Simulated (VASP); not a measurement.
These are revPBE GGA, VASP's PBE PAW potentials (set 64) (plane waves; VASP 6.6.1) values and carry that method's errors.

The input files of a VASP run:

### POSCAR
```
Mo atom
12.0
  1.0000000000   0.0000000000   0.0000000000
  0.0000000000   1.0416666667   0.0000000000
  0.0000000000   0.0000000000   1.0833333333
Mo
1
Direct
  0.0000000000   0.0000000000   0.0000000000
```

KPOINTS:
```
K-points
0
gamma
  1 1 1
0 0 0
```

INCAR:
```
# general
SYSTEM =Mo atom
PREC   =Normal
ENCUT  =520
LREAL  =.FALSE.
LASPH  =.TRUE.
ISYM   =0

# electronic loop
EDIFF  =1E-6
NELM   =200
ALGO   =All
LMAXMIX=4

# smearing
ISMEAR =0
SIGMA  =0.01

# functional
GGA    =RE

# spin
ISPIN  =2
MAGMOM =6
NUPDOWN=6

# output
LWAVE  =.FALSE.
LCHARG =.FALSE.
LORBIT =10
```

POTCAR, in this order: Mo_sv (PBE.64 set). Program: vasp_gam. Read from the step before: WAVECAR.

The resulting files:

File OSZICAR:
```
       N       E                     dE             d eps       ncg     rms           ort
SDA:   1    -0.477204331482E+01   -0.47720E+01    0.00000E+00    14   0.310E-02   0.000E+00
CGA:   2    -0.477278385166E+01   -0.74054E-03   -0.74162E-03    14   0.145E-02  -0.278E-04
CGA:   3    -0.477292712442E+01   -0.14327E-03   -0.14444E-03    14   0.497E-03   0.109E-04
CGA:   4    -0.477298952329E+01   -0.62399E-04   -0.63139E-04    14   0.160E-03   0.108E-04
CGA:   5    -0.477301411245E+01   -0.24589E-04   -0.24533E-04    14   0.605E-04  -0.158E-05
CGA:   6    -0.477302314872E+01   -0.90363E-05   -0.89236E-05    14   0.204E-04  -0.336E-05
CGA:   7    -0.477302638336E+01   -0.32346E-05   -0.32177E-05    14   0.750E-05  -0.134E-05
CGA:   8    -0.477302765826E+01   -0.12749E-05   -0.12760E-05    14   0.271E-05  -0.218E-06
CGA:   9    -0.477302814518E+01   -0.48692E-06   -0.48580E-06    14   0.882E-06   0.264E-06
   1 F= -.47730281E+01 E0= -.47730281E+01  d E =-.209405E-40  mag=     6.0000
```

### OUTCAR
```
------------------------ aborting loop because EDIFF is reached ----------------------------------------
  FORCE on cell =-STRESS in cart. coord.  units (eV):
  Direction    XX          YY          ZZ          XY          YZ          ZX
  --------------------------------------------------------------------------------------
  Total       -0.0092606     -0.0098247     -0.0084523      0.0000000     -0.0000000     -0.0000000
  in kB       -0.0076088     -0.0080722     -0.0069447      0.0000000     -0.0000000     -0.0000000
  external PRESSURE =      -0.0075419 kB  Pullay stress =       0.0000000 kB
  volume of cell :     1950.00
      direct lattice vectors                 reciprocal lattice vectors
    12.000000000  0.000000000  0.000000000     0.083333333  0.000000000  0.000000000
     0.000000000 12.500000000  0.000000000     0.000000000  0.080000000  0.000000000
     0.000000000  0.000000000 13.000000000     0.000000000  0.000000000  0.076923077
 POSITION                                       TOTAL-FORCE (eV/Angst)
 -----------------------------------------------------------------------------------
      0.00000      0.00000      0.00000         0.000000     -0.000000     -0.000000
 -----------------------------------------------------------------------------------
    total drift:                                0.000000     -0.000000     -0.000000
  FREE ENERGIE OF THE ION-ELECTRON SYSTEM (eV)
  ---------------------------------------------------
  free  energy   TOTEN  =        -4.7730281452 eV

  energy  without entropy=       -4.7730281452  energy(sigma->0) =       -4.77302815

 total charge

# of ion       s       p       d       tot
------------------------------------------
    1        2.269   5.942   4.025  12.236

 magnetization (x)

# of ion       s       p       d       tot
------------------------------------------
    1        0.274   0.014   4.025   4.314
```
(Selected blocks of OUTCAR.)

The atom is in its septet ground state (4d5 5s1), with the total moment held at 6 μB.

The cell is a free atom in a box.
